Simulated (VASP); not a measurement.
Calculation: LDA (Ceperley-Alder, Perdew-Zunger), VASP's LDA PAW potentials (set 64) (plane waves; VASP).

VASP ran on this input.

### POSCAR
```
V
1.0
 -1.3887060328   1.3887060328   1.3887060328
  1.3887060328  -1.3887060328   1.3887060328
  1.3887060328   1.3887060328  -1.3887060328
V
1
Cartesian
  0.0000000000   0.0000000000   0.0000000000
```

**KPOINTS**
```
kpoints
0
G
 18 18 18
0 0 0
```

**INCAR**
```
ALGO  =  Normal
EDIFF  =  1E-6
EDIFFG  =  -0.02
ENCUT  =  500
IBRION  =  2
ISIF  =  3
ISMEAR  =  1
LASPH  =  .True.
LCHARG  =  .False.
LMAXMIX  =  4
LREAL  =  .False.
LWAVE  =  .False.
NELM  =  100
NSW  =  40
PREC  =  Accurate
PSTRESS  =  450
SIGMA  =  0.1
SYSTEM  =  V
```

POTCAR, in this order: V_sv (LDA.64 set). Program: vasp_std.

### Question
Predict the energy per atom (σ→0, without the pressure-volume term) and the band gap (on the k-mesh).

### Answer

The energy per atom (σ→0) is -9.720 eV/atom and the band gap (on the k-mesh) is none (metal, semimetal or under 0.01 eV). The pressure is 44.82 GPa, close to the 45 GPa set by PSTRESS. The F and E0 in the last line of OSZICAR include the pressure-volume term, so they lie above the energy given here.

**OSZICAR**
```
...
DAV:   5    -0.107311709318E+02   -0.78915E-04   -0.78915E-04  4020   0.416E-01    0.260E+01
DAV:   6    -0.976908256937E+01    0.96209E+00   -0.31301E+00  3922   0.284E+01    0.626E+00
DAV:   7    -0.972857981253E+01    0.40503E-01   -0.73191E-02  3934   0.348E+00    0.203E+00
DAV:   8    -0.972021562325E+01    0.83642E-02   -0.11686E-02  3910   0.205E+00    0.868E-02
DAV:   9    -0.972005691298E+01    0.15871E-03   -0.54670E-04  3926   0.427E-01    0.417E-02
DAV:  10    -0.972007020094E+01   -0.13288E-04   -0.13732E-05  3944   0.543E-02    0.273E-03
DAV:  11    -0.972007011612E+01    0.84817E-07   -0.44950E-07  1984   0.110E-02
   1 F= -.67112731E+01 E0= -.67111492E+01  d E =-.671127E+01
```

The compound is V in the bcc structure. It was relaxed first under an external pressure of 45 GPa. The run is not spin-polarised, so no magnetic state was tried.
